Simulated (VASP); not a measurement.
A cell of Ga (alpha) near equilibrium:

```
Ga
1.0
    2.25280    -3.87354     0.00000
    2.25280     3.87354     0.00000
    0.00000     0.00000     4.61699
Ga
4
Direct
  0.15570   0.84430   0.91820
  0.34430   0.65570   0.41820
  0.65570   0.34430   0.58180
  0.84430   0.15570   0.08180
```

The numbers are results of PBE GGA, VASP's PBE PAW potentials (set 64) (plane waves; VASP), not measurements.

```tsv
run	ΔE (meV/atom)	σxx	σyy	σzz	largest shear component, with its sign (GPa)	largest force (eV/Å)
as it is	0.0	0.57	0.54	0.27	0.00	0.002
after one change	0.8	0.68	0.58	0.32	0.11	0.128
```
Stress is in GPa, positive when the cell is compressed.

What was changed between the two runs?
(A) atom 4 (Ga) moved by 0.050 Å along x
(B) isotropic strain of +1.5 % with the ions relaxed
(C) uniaxial strain of +1.0 % along y
(D) biaxial strain of +3.0 % in the yz plane

A, atom 4 (Ga) moved by 0.050 Å along x

The compound is Ga in the alpha structure.
